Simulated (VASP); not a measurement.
Data:

```xyz
20
Lattice="4.2254 0.0000 0.0000 0.0000 2.5551 0.0000 0.0000 0.0000 26.0937" Properties=species:S:1:pos:R:3 pbc="T T T"
B      0.0000     0.0000    17.8412
B      2.1127     1.2775    17.1036
B      0.0000     1.2775    15.6284
B      2.1127     0.0000    14.8908
B      0.0000     0.0000    13.4156
B      2.1127     1.2775    12.6781
B      0.0000     1.2775    11.2029
B      2.1127     0.0000    10.4653
B      0.0000     0.0000     8.9901
B      2.1127     1.2775     8.2525
N      1.5845     0.0000    17.8412
N      3.6972     1.2775    17.1036
N      1.5845     1.2775    15.6284
N      3.6972     0.0000    14.8908
N      1.5845     0.0000    13.4156
N      3.6972     1.2775    12.6781
N      1.5845     1.2775    11.2029
N      3.6972     0.0000    10.4653
N      1.5845     0.0000     8.9901
N      3.6972     1.2775     8.2525
```

The numbers are results of PBE GGA, VASP's PBE PAW potentials (set 64) (plane waves; VASP 6.6.1), not measurements. Run with PREC = Normal, LREAL = Auto, EDIFF = 1E-5, 450 eV cut-off, 5×8×1 Γ-centred mesh, Gaussian smearing of 0.050 eV, potentials B N.

At this cut-off the stress carries a Pulay error, which pulls relaxed volumes low.

The ions are relaxed. What does this cell relax into?

```xyz
20
Lattice="4.2254 0.0000 0.0000 0.0000 2.5551 0.0000 0.0000 0.0000 26.0937" Properties=species:S:1:pos:R:3 pbc="T T T"
B      0.1255     0.0000    17.6170
B      2.0863     1.2775    17.2166
B      0.0213     1.2775    15.6045
B      2.1042     0.0000    14.9015
B      0.0020     0.0000    13.4128
B      2.1147     1.2775    12.6808
B      4.2169     1.2775    11.1921
B      2.1340     0.0000    10.4891
B      4.1990     0.0000     8.8770
B      2.2382     1.2775     8.4767
N      1.5094     0.0000    17.7865
N      3.6673     1.2775    17.2012
N      1.5812     1.2775    15.6164
N      3.6938     0.0000    14.9073
N      1.5824     0.0000    13.4070
N      3.6951     1.2775    12.6867
N      1.5811     1.2775    11.1864
N      3.6939     0.0000    10.4773
N      1.5546     0.0000     8.8924
N      3.6221     1.2775     8.3071
```

How much energy does the relaxation gain?

The energy (σ→0) changes by -131.2 meV/atom, in 21 ionic steps.

| step | E(σ→0) (eV) | max force (eV/Å) | pressure (GPa) | volume (Å³) |
|---|---|---|---|---|
| 1 | -168.9512 | 6.022 | -4.13 | 281.71 |
| 2 | -170.1285 | 10.619 | 2.10 | 281.71 |
| 3 | -171.3071 | 2.400 | -1.39 | 281.71 |
| 4 | -171.3233 | 2.670 | -0.75 | 281.71 |
| 5 | -171.5269 | 0.790 | -1.21 | 281.71 |
| 6 | -171.5530 | 0.637 | -0.48 | 281.71 |
| 7 | -171.5670 | 0.255 | -0.76 | 281.71 |
| 8 | -171.5713 | 0.098 | -0.77 | 281.71 |
| 9 | -171.5713 | 0.108 | -0.77 | 281.71 |
| 10 | -171.5727 | 0.105 | -0.70 | 281.71 |
| 11 | -171.5727 | 0.093 | -0.71 | 281.71 |
| 12 | -171.5738 | 0.069 | -0.70 | 281.71 |
| 13 | -171.5738 | 0.068 | -0.70 | 281.71 |
| 14 | -171.5742 | 0.054 | -0.67 | 281.71 |
| 15 | -171.5742 | 0.042 | -0.68 | 281.71 |
| 16 | -171.5746 | 0.045 | -0.65 | 281.71 |
| 17 | -171.5747 | 0.054 | -0.61 | 281.71 |
| 18 | -171.5749 | 0.044 | -0.58 | 281.71 |
| 19 | -171.5751 | 0.036 | -0.50 | 281.71 |
| 20 | -171.5751 | 0.035 | -0.48 | 281.71 |
| 21 | -171.5752 | 0.017 | -0.47 | 281.71 |

The cell is a thin slab with vacuum, built from BN (wurtzite, a metastable high-pressure form): (100) face.
